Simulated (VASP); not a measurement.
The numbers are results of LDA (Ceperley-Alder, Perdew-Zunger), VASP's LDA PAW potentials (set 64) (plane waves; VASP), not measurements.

Input for VASP

File POSCAR:
```
Cu3Au
1.0
  3.5746799946   0.0000000000   0.0000000000
  0.0000000000   3.5746799946   0.0000000000
  0.0000000000   0.0000000000   3.5746799946
Cu Au
3 1
direct
  0.0000000000   0.5000000000   0.5000000000
  0.5000000000   0.0000000000   0.5000000000
  0.5000000000   0.5000000000   0.0000000000
  0.0000000000   0.0000000000   0.0000000000
```

### INCAR
```
SYSTEM = Cu3Au
PREC = Accurate
ENCUT = 500
EDIFF = 1E-6
NELM = 100
ALGO = Normal
LREAL = .FALSE.
LASPH = .TRUE.
ISMEAR = 1
SIGMA = 0.1
LMAXMIX = 6
LWAVE = .FALSE.
LCHARG = .FALSE.
IBRION = 2
ISIF = 3
NSW = 40
EDIFFG = -0.02
PSTRESS = 200
```

### KPOINTS
```
Automatic mesh
0
Gamma
9 9 9
0 0 0
```

POTCAR, in this order: Cu Au (LDA.64 set). Program: vasp_std.

The run wrote:

**OSZICAR**
```
       N       E                     dE             d eps       ncg     rms          rms(c)
DAV:   1     0.350289981988E+03    0.35029E+03   -0.20255E+04  1924   0.280E+03
DAV:   2     0.112168202685E+02   -0.33907E+03   -0.33008E+03  1830   0.451E+02
DAV:   3    -0.206509175050E+02   -0.31868E+02   -0.30789E+02  2160   0.182E+02
DAV:   4    -0.215792663836E+02   -0.92835E+00   -0.92104E+00  2622   0.357E+01
DAV:   5    -0.215893852969E+02   -0.10119E-01   -0.10100E-01  2716   0.319E+00    0.196E+01
DAV:   6    -0.194854189852E+02    0.21040E+01   -0.25175E+01  1990   0.120E+02    0.730E+00
DAV:   7    -0.186223198103E+02    0.86310E+00   -0.68188E+00  2232   0.870E+01    0.671E+00
DAV:   8    -0.185577847216E+02    0.64535E-01   -0.44286E-01  2738   0.115E+01    0.391E+00
DAV:   9    -0.185425816636E+02    0.15203E-01   -0.28328E-01  2806   0.137E+01    0.186E+00
DAV:  10    -0.185222547359E+02    0.20327E-01   -0.11045E-01  2928   0.902E+00    0.184E-01
DAV:  11    -0.185228282126E+02   -0.57348E-03   -0.82480E-03  2532   0.103E+00    0.187E-01
DAV:  12    -0.185226822341E+02    0.14598E-03   -0.54952E-04  2844   0.361E-01    0.147E-02
DAV:  13    -0.185226839733E+02   -0.17392E-05   -0.70620E-05  2120   0.850E-02    0.136E-02
DAV:  14    -0.185226845575E+02   -0.58418E-06   -0.39897E-06  1682   0.378E-02
   1 F= -.12820636E+02 E0= -.12820727E+02  d E =-.128206E+02
```

### OUTCAR
```
------------------------ aborting loop because EDIFF is reached ----------------------------------------
  FORCE on cell =-STRESS in cart. coord.  units (eV):
  Direction    XX          YY          ZZ          XY          YZ          ZX
  --------------------------------------------------------------------------------------
  Total        5.6919028      5.6919028      5.6919028      0.0000000      0.0000000     -0.0000000
  in kB      199.6441322    199.6441322    199.6441322      0.0000000      0.0000000     -0.0000000
  external PRESSURE =      -0.3558678 kB  Pullay stress =     200.0000000 kB
  volume of cell :       45.68
      direct lattice vectors                 reciprocal lattice vectors
     3.574679995  0.000000000  0.000000000     0.279745320  0.000000000  0.000000000
     0.000000000  3.574679995  0.000000000     0.000000000  0.279745320  0.000000000
     0.000000000  0.000000000  3.574679995     0.000000000  0.000000000  0.279745320
  FREE ENERGIE OF THE ION-ELECTRON SYSTEM (eV)
  ---------------------------------------------------
  free  energy   TOTEN  =       -18.5226845575 eV

  energy  without entropy=      -18.5229576864  energy(sigma->0) =      -18.52277560
  enthalpy is  TOTEN    =       -12.8206358503 eV   P V=        5.7020487072

 reached required accuracy - stopping structural energy minimisation
```
(Selected blocks of OUTCAR.)

The compound is Cu3Au in the L1_2 structure. It was relaxed first under an external pressure of 20 GPa.
